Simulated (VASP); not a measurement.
These are TPSS meta-GGA, VASP's PBE PAW potentials (set 64) (plane waves; VASP) values and carry that method's errors.

Input for VASP

KPOINTS:
```
Automatic mesh
0
Gamma
18 18 10
0 0 0
```

**POSCAR**
```
Be
1
    1.1551880285    -2.0008441852     0.0000000000
    1.1551880285     2.0008441852     0.0000000000
    0.0000000000     0.0000000000     3.6298840902
Be
2
Direct
  0.3333330000   0.6666670000   0.2500000000
  0.6666670000   0.3333330000   0.7500000000
```

INCAR:
```
SYSTEM=Be
PREC=Accurate; ENCUT=520; LREAL=F
LASPH=T
EDIFF=1E-7; NELM=100; ALGO=Normal
LMIXTAU=T
ISMEAR=1; SIGMA=0.1
METAGGA=TPSS
IBRION=2; NSW=30; ISIF=4
EDIFFG=-0.01
LWAVE=F; LCHARG=F
```

POTCAR, in this order: Be (PBE.64 set). Program: vasp_std.

What VASP printed:

**OSZICAR**
```
       N       E                     dE             d eps       ncg     rms          rms(c)
DAV:   1     0.534759887933E+02    0.53476E+02   -0.41491E+03  2676   0.172E+03
DAV:   2     0.262942933994E+02   -0.27182E+02   -0.26689E+02  5232   0.305E+02
DAV:   3     0.249114602689E+02   -0.13828E+01   -0.13711E+01  5190   0.666E+01
DAV:   4     0.248753431016E+02   -0.36117E-01   -0.36041E-01  5286   0.121E+01
DAV:   5     0.248743577337E+02   -0.98537E-03   -0.98415E-03  5274   0.172E+00    0.248E+00
DAV:   6    -0.878242118809E+01   -0.33657E+02   -0.15307E+02  5118   0.285E+03    0.126E+00
DAV:   7    -0.953207809808E+01   -0.74966E+00   -0.38734E+00  3612   0.341E+01    0.883E-01
DAV:   8    -0.765949056326E+01    0.18726E+01   -0.30803E+01  2664   0.271E+02    0.334E-01
DAV:   9    -0.942904558960E+01   -0.17696E+01   -0.48029E+00  2712   0.378E+01    0.509E-02
DAV:  10    -0.952755152826E+01   -0.98506E-01   -0.11979E-01  3858   0.514E+00    0.365E-02
DAV:  11    -0.952779798198E+01   -0.24645E-03   -0.14472E-04  3756   0.145E-01    0.305E-02
DAV:  12    -0.952765319856E+01    0.14478E-03   -0.65377E-05  3378   0.115E-01    0.131E-02
DAV:  13    -0.952780828135E+01   -0.15508E-03   -0.54290E-05  2964   0.108E-01    0.274E-03
DAV:  14    -0.952783599641E+01   -0.27715E-04   -0.36939E-06  3522   0.298E-02    0.239E-03
DAV:  15    -0.952783249506E+01    0.35014E-05   -0.34464E-07  3210   0.974E-03    0.122E-03
DAV:  16    -0.952783599927E+01   -0.35042E-05   -0.37987E-07  3042   0.101E-02    0.523E-04
DAV:  17    -0.952783598137E+01    0.17898E-07   -0.32566E-09  1908   0.723E-04
   1 F= -.95278360E+01 E0= -.95277752E+01  d E =-.952784E+01
       N       E                     dE             d eps       ncg     rms          rms(c)
DAV:   1    -0.952814469554E+01   -0.30870E-03   -0.28265E-03  3402   0.349E-01    0.200E-02
DAV:   2    -0.952813831301E+01    0.63825E-05   -0.15151E-05  3234   0.339E-02    0.118E-02
DAV:   3    -0.952813532524E+01    0.29878E-05   -0.31590E-06  3324   0.136E-02    0.515E-04
DAV:   4    -0.952813525079E+01    0.74450E-07   -0.24422E-07  3306   0.329E-03
   2 F= -.95281353E+01 E0= -.95280822E+01  d E =-.299269E-03
```

File OUTCAR:
```
------------------------ aborting loop because EDIFF is reached ----------------------------------------
  FORCE on cell =-STRESS in cart. coord.  units (eV):
  Direction    XX          YY          ZZ          XY          YZ          ZX
  --------------------------------------------------------------------------------------
  Total       -0.6928736     -0.6928735     -0.6655094      0.0000000      0.0000000     -0.0000000
  in kB      -66.1570146    -66.1570036    -63.5442253      0.0000000      0.0000000     -0.0000000
  external PRESSURE =     -65.2860812 kB  Pullay stress =       0.0000000 kB
  volume of cell :       16.78
      direct lattice vectors                 reciprocal lattice vectors
     1.153531603 -1.997975179 -0.000000000     0.433451497 -0.250253359  0.000000000
     1.153531603  1.997975179  0.000000000     0.433451497  0.250253359  0.000000000
    -0.000000000 -0.000000000  3.640316301    -0.000000000 -0.000000000  0.274701404
 POSITION                                       TOTAL-FORCE (eV/Angst)
 -----------------------------------------------------------------------------------
      1.15353      0.66599      0.91008         0.000000      0.000000      0.000000
      1.15353     -0.66599      2.73024        -0.000000     -0.000000      0.000000
 -----------------------------------------------------------------------------------
    total drift:                               -0.000000     -0.000003      0.000005
  FREE ENERGIE OF THE ION-ELECTRON SYSTEM (eV)
  ---------------------------------------------------
  free  energy   TOTEN  =        -9.5281352508 eV

  energy  without entropy=       -9.5279761712  energy(sigma->0) =       -9.52808222

 reached required accuracy - stopping structural energy minimisation
```
(Selected blocks of OUTCAR.)

CONTCAR:
```
Be
   1.00000000000000
     1.1535316032424485   -1.9979751788884943   -0.0000000000000000
     1.1535316032424485    1.9979751788884943    0.0000000000000000
    -0.0000000000000000   -0.0000000000000000    3.6403163005747192
  Be
     2
Direct
     0.3333330000000032    0.6666669999999968    0.2500000000000000
     0.6666669999999968    0.3333330000000032    0.7500000000000000
```

**OUTCAR**
```
 val. band max:        6.6443488047   @ k =   0.2778   0.1111   0.0000

 cond. band min:       6.7822330719   @ k =   0.3333   0.2778   0.2000


 Fermi energy:         6.7690635940

 k-point     1 :       0.0000    0.0000    0.0000
  band No.  band energies     occupation
      1      -4.5558      2.00000
      2       2.3273      2.00000
      3       7.3938     -0.00000
      4      22.1087      0.00000
      5      22.1087      0.00000
      6      24.7936      0.00000

 k-point     2 :       0.0556    0.0000    0.0000
  band No.  band energies     occupation
      1      -4.4677      2.00000
      2       2.4395      2.00000
      3       7.4272     -0.00000
      4      21.3644      0.00000
      5      21.5610      0.00000
      6      24.7950      0.00000

 k-point     3 :       0.1111    0.0000    0.0000
  band No.  band energies     occupation
      1      -4.2036      2.00000
      2       2.7757      2.00000
      3       7.5219     -0.00000
      4      19.5720      0.00000
      5      20.4749      0.00000
      6      24.7104      0.00000

 k-point     4 :       0.1667    0.0000    0.0000
  band No.  band energies     occupation
      1      -3.7631      2.00000
      2       3.3349      2.00000
      3       7.6554     -0.00000
      4      17.3823      0.00000
      5      19.3296      0.00000
      6      24.3707      0.00000

 k-point     5 :       0.2222    0.0000    0.0000
  band No.  band energies     occupation
      1      -3.1467      2.00000
      2       4.1148      2.00000
      3       7.7618     -0.00000
      4      15.2236      0.00000
      5      18.2796      0.00000
      6      23.0766      0.00000

 k-point     6 :       0.2778    0.0000    0.0000
  band No.  band energies     occupation
      1      -2.3557      2.00000
      2       5.1112      2.00000
      3       7.6656     -0.00000
      4      13.4450      0.00000
      5      17.3841      0.00000
      6      20.7870      0.00000
...
```

The solid is elemental Be in the hcp structure, a metal. The apparent gap between "val. band max" and "cond. band min" comes from the finite k-mesh and isn't a band gap. This cell is one point of a volume scan, at 1.06 of the reference volume. Symmetry was kept, so distortions that lower it aren't found.
